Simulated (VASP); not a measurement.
# BSiH₄ClO: harmonic vibrations of a molecule

BSiH₄ClO, molecule in box, 8 atoms in the cell. PBE, harmonic vibrations; PAW potentials O, B, Si, Cl, H (PBE set).

## Input

INCAR.step1:
```
SYSTEM = SiBH4ClO
  PREC = Accurate
  ENCUT = 400
  EDIFF = 1E-8
  ISMEAR = 0
  SIGMA = 0.01
  ISYM = 0
  LREAL = .FALSE.
  LASPH = .TRUE.
  NELM = 100
  ALGO = Normal
  LWAVE = .FALSE.
  LCHARG = .FALSE.
  IBRION = 2
  NSW = 60
  ISIF = 2
  EDIFFG = -0.002
  POTIM = 0.5
```

INCAR.step2, as INCAR.step1 but for:
```
- IBRION = 2
- NSW = 60
- ISIF = 2
- EDIFFG = -0.002
- POTIM = 0.5
+ IBRION = 5
+ NFREE = 2
+ POTIM = 0.015
+ NSW = 1
```

KPOINTS:
```
k-points
0
Gamma
  1 1 1
```

POSCAR.step1:
```
SiBH4ClO
1.0
   12.0000000000      0.0000000000      0.0000000000
    0.0000000000     13.0000000000      0.0000000000
    0.0000000000      0.0000000000     14.0000000000
O B Si Cl H
1 1 1 1 4
Direct
    0.4220500000      0.6155500000      0.4404464300
    0.4491583300      0.5158884600      0.4502964300
    0.4828583300      0.4534653800      0.5794750000
    0.4557416700      0.4364961500      0.3469892900
    0.4079583300      0.6360115400      0.3753321400
    0.4730583300      0.5300500000      0.6578678600
    0.5979916700      0.4109346200      0.5788107100
    0.4041750000      0.3672192300      0.5978035700
```

Commands (each step's output is kept before the next begins):
```
cat potpaw_PBE.64/O/POTCAR potpaw_PBE.64/B/POTCAR potpaw_PBE.64/Si/POTCAR potpaw_PBE.64/Cl/POTCAR potpaw_PBE.64/H/POTCAR > POTCAR
cp INCAR.step1 INCAR
cp POSCAR.step1 POSCAR
mpirun -np 8 vasp_gam > vasp.out
cp CONTCAR POSCAR
cp INCAR.step2 INCAR
mpirun -np 8 vasp_gam > vasp.out
```

## Result

- Vibrations (cm⁻¹; a negative value is imaginary): 3667, 2179, 2169, 2166, 1304, 1066, 917, 912, 871, 774, 634, 600, 553, 464, 313, 304, 155, 58
- Zero-point energy (eV): 1.185
- Translations and rotations, which should read zero (cm⁻¹): -7, -6, 0, 6, 12, 24
- Vibrational entropy at 298 K (meV/K): 0.553
- Displaced cells: 48
- Ionic steps, all stages: 90
- Electronic steps, all stages: 1417

VASP 6.6.1 took 1634 s on 8 cores (AMD EPYC 7R13 (Zen 3)), a shared host.
